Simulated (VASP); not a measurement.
Here is the system:

```yaml
crystal:
  lattice:
    - [-2.57562, 2.62192, 2.69544]
    - [2.57562, -2.62192, 2.69544]
    - [2.57562, 2.62192, -2.69544]
  atoms:
    - { symbol: K, position: [0.00000, 0.00000, 0.00000] }
```

Method: PBE GGA, VASP's PBE PAW potentials (set 64) (plane waves; VASP 6.6.1). Run with 400 eV cut-off, 9×9×9 Γ-centred mesh, first-order Methfessel-Paxton smearing of 0.10 eV, potentials K_sv.

Question: Predict the energy per atom (σ→0), band gap (on the k-mesh) with the smallest direct gap where there is one.

Answer: 
```json
{
 "band gap (on the k-mesh)": "none (metal, semimetal or under 0.01 eV)",
 "energy per atom (σ→0)": "-1.050 eV/atom"
}
```

Total energies compare only between runs with the same potentials, cut-off and functional.

The compound is K in the bcc structure. The cell was not relaxed at this level, and the lattice is strained from cubic to body-centred orthorhombic (Immm).
